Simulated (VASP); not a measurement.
All values below come from HSE06 screened hybrid, VASP's PBE PAW potentials (set 64) (plane waves; VASP).

VASP ran on this input.

KPOINTS_OPT:
```
k-points along high-symmetry lines
11
Line-mode
Reciprocal
  0.000000   0.000000   0.000000 ! GAMMA
  0.500000   0.000000   0.500000 ! X

  0.500000   0.000000   0.500000 ! X
  0.625000   0.250000   0.625000 ! U

  0.375000   0.375000   0.750000 ! K
  0.000000   0.000000   0.000000 ! GAMMA

  0.000000   0.000000   0.000000 ! GAMMA
  0.500000   0.500000   0.500000 ! L

  0.500000   0.500000   0.500000 ! L
  0.500000   0.250000   0.750000 ! W

  0.500000   0.250000   0.750000 ! W
  0.500000   0.000000   0.500000 ! X
```

**KPOINTS**
```
K-points
0
gamma
  4 4 4
0 0 0
```

**POSCAR**
```
K2Te
1.0
  0.0000000000   4.1130731550   4.1130731550
  4.1130731550   0.0000000000   4.1130731550
  4.1130731550   4.1130731550   0.0000000000
K Te
2 1
Cartesian
  6.1696097325   6.1696097325   6.1696097325
  2.0565365775   2.0565365775   2.0565365775
  0.0000000000   0.0000000000   0.0000000000
```

### INCAR
```
# general
SYSTEM    =  K2Te
PREC      =  Accurate
ENCUT     =  400
LREAL     =  .False.
LASPH     =  .True.
ISYM      =  3

# electronic loop
EDIFF     =  1E-6
NELM      =  60
ALGO      =  Normal
LMAXMIX   =  4

# smearing
ISMEAR    =  0
SIGMA     =  0.05

# functional
GGA       =  PE
LHFCALC   =  .True.
AEXX      =  0.25
HFSCREEN  =  0.2
PRECFOCK  =  Fast

# ions
ISIF      =  2

# output
LWAVE     =  .False.
LCHARG    =  .False.
```

POTCAR, in this order: K_sv Te (PBE.64 set). Program: vasp_std. Read from the step before: WAVECAR.

Output of the run:

**OSZICAR**
```
       N       E                     dE             d eps       ncg     rms          rms(c)
DAV:   1    -0.962072012929E+01   -0.96207E+01   -0.11401E+00   264   0.750E+00    0.936E+00
DAV:   2    -0.962650516293E+01   -0.57850E-02   -0.20877E-02   360   0.846E-01    0.612E+00
DAV:   3    -0.962564992220E+01    0.85524E-03   -0.12879E-03   296   0.217E-01    0.362E+00
DAV:   4    -0.962538040283E+01    0.26952E-03   -0.49928E-04   352   0.110E-01    0.215E+00
DAV:   5    -0.962531971200E+01    0.60691E-04   -0.13540E-04   400   0.522E-02    0.128E+00
DAV:   6    -0.962530756422E+01    0.12148E-04   -0.31867E-05   272   0.251E-02    0.761E-01
DAV:   7    -0.962530822829E+01   -0.66406E-06   -0.94749E-06   232   0.156E-02
   1 F= -.96253082E+01 E0= -.96253082E+01  d E =-.299310E-12
       N       E                     dE             ncg
```

OUTCAR:
```
------------------------ aborting loop because EDIFF is reached ----------------------------------------
  FORCE on cell =-STRESS in cart. coord.  units (eV):
  Direction    XX          YY          ZZ          XY          YZ          ZX
  --------------------------------------------------------------------------------------
  Total       -0.1276867     -0.1276867     -0.1276867     -0.0000000     -0.0000000      0.0000000
  in kB       -1.4700326     -1.4700326     -1.4700326     -0.0000000     -0.0000000      0.0000000
  external PRESSURE =      -1.4700326 kB  Pullay stress =       0.0000000 kB
  volume of cell :      139.16
      direct lattice vectors                 reciprocal lattice vectors
     0.000000000  4.113073155  4.113073155    -0.121563605  0.121563605  0.121563605
     4.113073155  0.000000000  4.113073155     0.121563605 -0.121563605  0.121563605
     4.113073155  4.113073155  0.000000000     0.121563605  0.121563605 -0.121563605
  FREE ENERGIE OF THE ION-ELECTRON SYSTEM (eV)
  ---------------------------------------------------
  free  energy   TOTEN  =        -9.6253082283 eV

  energy  without entropy=       -9.6253082283  energy(sigma->0) =       -9.62530823

  exchange ACFDT corr.  =         0.00000000  see jH, gK, PRB 81, 115126
```
(Selected blocks of OUTCAR.)

stdout:
```
...
 POSCAR found :  2 types and       3 ions
 Reading from existing POTCAR
 Reading from existing POTCAR
 LDA part: xc-table for (Slater+PW92), standard interpolation
 found WAVECAR, reading the header
 POSCAR, INCAR and KPOINTS ok, starting setup
 reading WAVECAR
 the WAVECAR file was read successfully
 initial charge from wavefunction
 entering main loop
       N       E                     dE             d eps       ncg     rms          rms(c)
DAV:   1    -0.962072012929E+01   -0.96207E+01   -0.11401E+00   264   0.750E+00    0.936E+00
DAV:   2    -0.962650516293E+01   -0.57850E-02   -0.20877E-02   360   0.846E-01    0.612E+00
DAV:   3    -0.962564992220E+01    0.85524E-03   -0.12879E-03   296   0.217E-01    0.362E+00
DAV:   4    -0.962538040283E+01    0.26952E-03   -0.49928E-04   352   0.110E-01    0.215E+00
DAV:   5    -0.962531971200E+01    0.60691E-04   -0.13540E-04   400   0.522E-02    0.128E+00
DAV:   6    -0.962530756422E+01    0.12148E-04   -0.31867E-05   272   0.251E-02    0.761E-01
DAV:   7    -0.962530822829E+01   -0.66406E-06   -0.94749E-06   232   0.156E-02
   1 F= -.96253082E+01 E0= -.96253082E+01  d E =-.299310E-12
 Start KPOINTS_OPT (optional k-point list driver)
k-point batch [1-8\66]
       N       E                     dE             ncg
k-point batch [9-16\66]

 -----------------------------------------------------------------------------
|                     _     ____    _    _    _____     _                     |
|                    | |   |  _ \  | |  | |  / ____|   | |                    |
|                    | |   | |_) | | |  | | | |  __    | |                    |
|                    |_|   |  _ <  | |  | | | | |_ |   |_|                    |
|                     _    | |_) | | |__| | | |__| |    _                     |
|                    (_)   |____/   \____/   \_____|   (_)                    |
|                                                                             |
|                                                                             |
|     internal error in CHECK_GEN_LAYOUT: G-vectors changed at ik:15 old:     |
|     2514 new: 2512                                                          |
|                                                                             |
|     If you are not a developer, you should not encounter this problem.      |
|     Please submit a bug report.                                             |
|                                                                             |
 -----------------------------------------------------------------------------
```

VASP stops with an error: internal error in CHECK_GEN_LAYOUT: G-vectors changed at ik:15 old: 2514 new: 2512 If you are not a developer, you should not encounter this problem. Please submit a bug report.

The structure comes from a computed database's K2Te entry (Fm-3m); how it stands against other phases isn't given here. It was relaxed first. The cell's shape comes from a PBE relaxation.
